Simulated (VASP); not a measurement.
OSZICAR of a VASP run on PtTe2 (1T layered):

### OSZICAR
```
       N       E                     dE             d eps       ncg     rms          rms(c)
DAV:   1     0.986324724856E+02    0.98632E+02   -0.79242E+03  3008   0.102E+03
DAV:   2    -0.117512623322E+02   -0.11038E+03   -0.10632E+03  3788   0.207E+02
DAV:   3    -0.173003790235E+02   -0.55491E+01   -0.54395E+01  3608   0.468E+01
DAV:   4    -0.173976303965E+02   -0.97251E-01   -0.97088E-01  3592   0.701E+00
DAV:   5    -0.173997364535E+02   -0.21061E-02   -0.21058E-02  3524   0.101E+00    0.152E+01
DAV:   6    -0.170778849090E+02    0.32185E+00   -0.21759E+00  3132   0.148E+01    0.102E+01
DAV:   7    -0.169641960704E+02    0.11369E+00   -0.50526E-01  3054   0.788E+00    0.484E+00
DAV:   8    -0.169384602489E+02    0.25736E-01   -0.65856E-02  3318   0.180E+00    0.144E+00
DAV:   9    -0.169323898422E+02    0.60704E-02   -0.15056E-02  3146   0.127E+00    0.565E-01
DAV:  10    -0.169323455271E+02    0.44315E-04   -0.20801E-03  3418   0.304E-01    0.192E-01
DAV:  11    -0.169323066598E+02    0.38867E-04   -0.18797E-04  3218   0.998E-02    0.667E-02
DAV:  12    -0.169323040687E+02    0.25911E-05   -0.53739E-05  3360   0.556E-02    0.401E-02
DAV:  13    -0.169323018966E+02    0.21720E-05   -0.29558E-06  3130   0.132E-02    0.157E-02
DAV:  14    -0.169323020782E+02   -0.18157E-06   -0.56621E-07  1764   0.530E-03
   1 F= -.16932302E+02 E0= -.16931732E+02  d E =-.114058E-02  mag=    -0.0000    -0.0000    -0.0000
       N       E                     dE             ncg
```

Question: Which electronic solver shows in the log?

Answer: It is blocked Davidson (ALGO = Normal, or the opening steps of other solvers). The INCAR had ALGO = Normal.

Question: How was spin treated?

Answer: With non-collinear spinors: mag has three components.

Question: Can the final energy be trusted as converged?

Answer: Self-consistency was reached. It stopped with EDIFF = 1E-6, NELM = 100 (LDA (Ceperley-Alder, Perdew-Zunger) with spin-orbit coupling, plane waves, VASP's LDA PAW potentials (set 64)).

The compound is PtTe2 in the 1T layered structure. It was relaxed first.
